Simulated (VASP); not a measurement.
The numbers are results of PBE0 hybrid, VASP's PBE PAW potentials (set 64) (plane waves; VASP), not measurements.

A VASP calculation is set up with these files.

**INCAR**
```
# general
SYSTEM   = Na2S
PREC     = Accurate
ENCUT    = 520
LREAL    = .FALSE.
LASPH    = .TRUE.
ISYM     = 3

# electronic loop
EDIFF    = 1E-6
NELM     = 60
ALGO     = Normal

# smearing
ISMEAR   = 0
SIGMA    = 0.05

# functional
GGA      = PE
LHFCALC  = .TRUE.
AEXX     = 0.25
HFRCUT   = -1
PRECFOCK = Fast

# ions
ISIF     = 2

# output
LWAVE    = .FALSE.
LCHARG   = .FALSE.
```

File KPOINTS:
```
Automatic mesh
0
Gamma
4 4 4
0 0 0
```

### POSCAR
```
Na2S
1.0
  0.0000000000   3.2820088484   3.2820088484
  3.2820088484   0.0000000000   3.2820088484
  3.2820088484   3.2820088484   0.0000000000
Na S
2 1
Cartesian
  1.6410044242   1.6410044242   1.6410044242
  4.9230132726   4.9230132726   4.9230132726
  3.2820088484   3.2820088484   0.0000000000
```

### KPOINTS_OPT
```
named points and PBE's band edges
7
Reciprocal
  0.000000   0.000000   0.000000 1 ! GAMMA
  0.500000   0.000000   0.500000 1 ! X
  0.500000   0.500000   0.500000 1 ! L
  0.500000   0.250000   0.750000 1 ! W
  0.375000   0.375000   0.750000 1 ! K
  0.625000   0.250000   0.625000 1 ! U
  0.035710   0.000000   0.035710 1 ! near an edge
```

POTCAR, in this order: Na_pv S (PBE.64 set). Program: vasp_std. Read from the step before: WAVECAR.

What VASP printed:

File OSZICAR:
```
       N       E                     dE             d eps       ncg     rms          rms(c)
DAV:   1    -0.123898826255E+02   -0.12390E+02   -0.25604E-01   224   0.519E+00    0.877E-01
DAV:   2    -0.123929770921E+02   -0.30945E-02   -0.17139E-02   236   0.202E+00    0.711E-01
DAV:   3    -0.123923043626E+02    0.67273E-03   -0.16381E-03   278   0.690E-01    0.440E-01
DAV:   4    -0.123921680893E+02    0.13627E-03   -0.25970E-04   278   0.237E-01    0.256E-01
DAV:   5    -0.123921435444E+02    0.24545E-04   -0.48687E-05   260   0.852E-02    0.141E-01
DAV:   6    -0.123921391989E+02    0.43455E-05   -0.90806E-06   230   0.343E-02    0.735E-02
DAV:   7    -0.123921391376E+02    0.61284E-07   -0.28610E-06   224   0.167E-02
   1 F= -.12392139E+02 E0= -.12392139E+02  d E =-.244088E-11
       N       E                     dE             ncg
```

OUTCAR:
```
------------------------ aborting loop because EDIFF is reached ----------------------------------------
  FORCE on cell =-STRESS in cart. coord.  units (eV):
  Direction    XX          YY          ZZ          XY          YZ          ZX
  --------------------------------------------------------------------------------------
  Total       -0.2295046     -0.2295046     -0.2295046      0.0000000      0.0000000     -0.0000000
  in kB       -5.2005912     -5.2005912     -5.2005912      0.0000000      0.0000000     -0.0000000
  external PRESSURE =      -5.2005912 kB  Pullay stress =       0.0000000 kB
  volume of cell :       70.70
      direct lattice vectors                 reciprocal lattice vectors
     0.000000000  3.282008848  3.282008848    -0.152345720  0.152345720  0.152345720
     3.282008848  0.000000000  3.282008848     0.152345720 -0.152345720  0.152345720
     3.282008848  3.282008848  0.000000000     0.152345720  0.152345720 -0.152345720
 POSITION                                       TOTAL-FORCE (eV/Angst)
 -----------------------------------------------------------------------------------
      1.64100      1.64100      1.64100        -0.000000     -0.000000     -0.000000
      4.92301      4.92301      4.92301         0.000000      0.000000      0.000000
      0.00000      0.00000      0.00000         0.000000     -0.000000      0.000000
 -----------------------------------------------------------------------------------
    total drift:                                0.000000      0.000000      0.000000
  FREE ENERGIE OF THE ION-ELECTRON SYSTEM (eV)
  ---------------------------------------------------
  free  energy   TOTEN  =       -12.3921391376 eV

  energy  without entropy=      -12.3921391376  energy(sigma->0) =      -12.39213914

  exchange ACFDT corr.  =         0.00000000  see jH, gK, PRB 81, 115126
```
(Selected blocks of OUTCAR.)

The compound is Na2S in the antifluorite structure. It was relaxed first.
